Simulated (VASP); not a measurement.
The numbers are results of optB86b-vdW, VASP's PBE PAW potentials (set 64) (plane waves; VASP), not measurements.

A VASP calculation is set up with these files.

File POSCAR:
```
Rb
2.770580
 -1.0000001480   1.0000001480   1.0000001480
  1.0000001480  -1.0000001480   1.0000001480
  1.0000001480   1.0000001480  -1.0000001480
Rb
1
Cart
  0.0000000000   0.0000000000   0.0000000000
```

### INCAR
```
AGGAC  =  0.0
ALGO  =  Normal
EDIFF  =  1E-7
ENCUT  =  520
GGA  =  MK
ICHARG  =  11
ISMEAR  =  0
LASPH  =  .TRUE.
LCHARG  =  .FALSE.
LMAXMIX  =  4
LORBIT  =  11
LREAL  =  .FALSE.
LUSE_VDW  =  .TRUE.
LWAVE  =  .FALSE.
NELM  =  100
PARAM1  =  0.1234
PARAM2  =  1.0
PREC  =  Accurate
SIGMA  =  0.05
SYSTEM  =  Rb
```

KPOINTS:
```
k-points along high-symmetry lines
15
Line-mode
Reciprocal
  0.000000   0.000000   0.000000 ! GAMMA
  0.500000  -0.500000   0.500000 ! H

  0.500000  -0.500000   0.500000 ! H
  0.000000  -0.000000   0.500000 ! N

  0.000000  -0.000000   0.500000 ! N
  0.000000   0.000000   0.000000 ! GAMMA

  0.000000   0.000000   0.000000 ! GAMMA
  0.250000   0.250000   0.250000 ! P

  0.250000   0.250000   0.250000 ! P
  0.500000  -0.500000   0.500000 ! H

  0.250000   0.250000   0.250000 ! P
  0.000000  -0.000000   0.500000 ! N
```

POTCAR, in this order: Rb_sv (PBE.64 set). Program: vasp_std. Read from the step before: CHGCAR.

What VASP printed:

**OSZICAR**
```
       N       E                     dE             d eps       ncg     rms          rms(c)
DAV:   1     0.459710366384E+02    0.45971E+02   -0.34378E+03  1440   0.823E+02
DAV:   2     0.331249416936E+01   -0.42659E+02   -0.41665E+02  1608   0.139E+02
DAV:   3     0.111685740466E+01   -0.21956E+01   -0.21926E+01  1872   0.364E+01
DAV:   4     0.104045328807E+01   -0.76404E-01   -0.76399E-01  2304   0.537E+00
DAV:   5     0.103981134692E+01   -0.64194E-03   -0.64192E-03  2056   0.407E-01
DAV:   6     0.103980419596E+01   -0.71510E-05   -0.71509E-05  2336   0.276E-02
DAV:   7     0.103980417926E+01   -0.16696E-07   -0.16720E-07  2152   0.154E-03
   1 F= 0.10398042E+01 E0= 0.10402615E+01  d E =-.914662E-03
```

OUTCAR:
```
 val. band max:        0.4727682893   @ k =   0.1071  -0.1071   0.5000

 cond. band min:       0.5125876571   @ k =   0.1964   0.1964   0.1964



 k-point     1 :       0.0000    0.0000    0.0000
  band No.  band energies     occupation
      1     -28.7471      2.00000
      2     -12.7779      2.00000
      3     -12.7779      2.00000
      4     -12.7779      2.00000
      5      -1.9591      2.00000
      6       3.8384      0.00000
      7       3.8384      0.00000
      8       3.8384      0.00000

 k-point     2 :       0.0357   -0.0357    0.0357
  band No.  band energies     occupation
      1     -28.7469      2.00000
      2     -12.7801      2.00000
      3     -12.7790      2.00000
      4     -12.7790      2.00000
      5      -1.9267      2.00000
      6       3.8019      0.00000
      7       3.8019      0.00000
      8       3.8581      0.00000

 k-point     3 :       0.0714   -0.0714    0.0714
  band No.  band energies     occupation
      1     -28.7465      2.00000
      2     -12.7862      2.00000
      3     -12.7820      2.00000
      4     -12.7820      2.00000
      5      -1.8305      2.00000
      6       3.7063      0.00000
      7       3.7063      0.00000
      8       3.9172      0.00000

 k-point     4 :       0.1071   -0.1071    0.1071
  band No.  band energies     occupation
      1     -28.7458      2.00000
      2     -12.7955      2.00000
      3     -12.7868      2.00000
      4     -12.7868      2.00000
      5      -1.6727      2.00000
      6       3.5814      0.00000
      7       3.5814      0.00000
      8       3.9408      0.00000

 k-point     5 :       0.1429   -0.1429    0.1429
  band No.  band energies     occupation
      1     -28.7449      2.00000
      2     -12.8069      2.00000
      3     -12.7934      2.00000
      4     -12.7934      2.00000
      5      -1.4568      2.00000
      6       3.4556      0.00000
      7       3.4556      0.00000
      8       3.5279      0.00000
...
```

The density is held fixed in this step, so its total energy and stress have no physical meaning. Rb is a metal: the printed "val. band max" and "cond. band min" are only the highest filled and lowest empty states among the sampled k-points, both in the half-filled band 5, and the space between them is no band gap. The occupations come from filling the states on these lines alone, which sample the zone unevenly, so they don't locate the true Fermi level. That takes a uniform k-mesh.

The compound is Rb in the bcc structure. It was relaxed first, which changed the volume by -6 %.
